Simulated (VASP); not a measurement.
A convergence study with VASP on PdIn (CsCl type): a few settings are varied, all else stays as given below, so the limit is that of these other settings. The cell's lengths are 1 % over those of the tabulated start and one atom is moved, so it is off equilibrium.

```
InPd
1.0
    3.28250     0.00000     0.00000
    0.00000     3.28250     0.00000
    0.00000     0.00000     3.28250
In Pd
1 1
Direct
  0.50000   0.50000   0.50000
  0.01846   0.00000   0.00000
```

Calculation: PBE GGA, VASP's PBE PAW potentials (set 64) (plane waves; VASP). The last row used: ADDGRID = .TRUE., 500 eV cut-off, 12×12×12 Γ-centred mesh, first-order Methfessel-Paxton smearing of 0.10 eV, potentials In_d Pd.

Unless said otherwise, spin-orbit coupling is left out, though it shifts the bands of the heavy elements here.

```csv
setting,E (eV/atom),pressure (GPa),largest force (eV/Å),plane waves
"ADDGRID = unset, ENCUT = 200, PREC = Low",-4.2715,-36.48,0.260,251
"ADDGRID = unset, ENCUT = 200, PREC = Normal",-4.2716,-36.47,0.263,251
"ADDGRID = .TRUE., ENCUT = 200, PREC = Normal",-4.2719,-36.46,0.263,251
"ADDGRID = .TRUE., ENCUT = 200, PREC = Accurate",-4.2676,-36.42,0.261,251
"ADDGRID = unset, ENCUT = 300, PREC = Low",-4.3685,2.24,0.238,437
"ADDGRID = unset, ENCUT = 300, PREC = Normal",-4.3685,2.22,0.240,437
"ADDGRID = .TRUE., ENCUT = 300, PREC = Normal",-4.3685,2.24,0.240,437
"ADDGRID = .TRUE., ENCUT = 300, PREC = Accurate",(withheld),(withheld),0.240,437
"ADDGRID = unset, ENCUT = 400, PREC = Low",-4.3665,2.42,0.238,660
"ADDGRID = unset, ENCUT = 400, PREC = Normal",-4.3665,2.43,0.240,660
"ADDGRID = .TRUE., ENCUT = 400, PREC = Normal",-4.3665,2.42,0.240,660
"ADDGRID = .TRUE., ENCUT = 400, PREC = Accurate",-4.3664,2.42,0.240,660
"ADDGRID = unset, ENCUT = 500, PREC = Low",-4.3665,2.65,0.238,922
"ADDGRID = unset, ENCUT = 500, PREC = Normal",-4.3665,2.65,0.239,922
"ADDGRID = .TRUE., ENCUT = 500, PREC = Normal",-4.3665,2.65,0.239,922
"ADDGRID = .TRUE., ENCUT = 500, PREC = Accurate",-4.3665,2.65,0.239,922
```

Question: What belongs in the gaps?

Answer: 
- ADDGRID = .TRUE., ENCUT = 300, PREC = Accurate, E (eV/atom): -4.3682
- ADDGRID = .TRUE., ENCUT = 300, PREC = Accurate, pressure (GPa): 2.20

Left out are rungs that failed or repeat a setting and relaxations that didn't move; long series are thinned to 24 rows.

The compound is PdIn in the CsCl type structure. The cell was not relaxed at this level, it is distorted from the ideal structure. The electron count is odd and the run is not spin-polarised, which forces a metal.
